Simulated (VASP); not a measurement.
A cell of SrO (rock salt) near equilibrium:

```
SrO
1.0
    0.00000     2.56698     2.56698
    2.56698     0.00000     2.56698
    2.56698     2.56698     0.00000
Sr O
1 1
Direct
  0.00000   0.00000   0.00000
  0.50000   0.50000   0.50000
```

Level of theory: PBEsol GGA, VASP's PBE PAW potentials (set 64) (plane waves; VASP).

| run | ΔE (meV/atom) | σxx | σyy | σzz | largest shear component, with its sign (GPa) | gap (eV) |
|---|---|---|---|---|---|---|
| as it is | 0.0 | -0.08 | -0.08 | -0.08 | 0.00 | 3.15 |
| after one change | 0.3 | -0.08 | -0.08 | -0.09 | 0.55 | 3.14 |
Stress is in GPa, positive when the cell is compressed; gaps are those on the k-mesh, and 0.00 means metallic.

Problem. Name the change that produced these shifts.
A. shear strain γ_xy = -1.0 %
B. biaxial strain of +3.0 % in the xz plane
C. shear strain γ_xz = -4.0 %
D. biaxial strain of +0.5 % in the xy plane

Solution. A, shear strain γ_xy = -1.0 %

The compound is SrO in the rock salt structure.
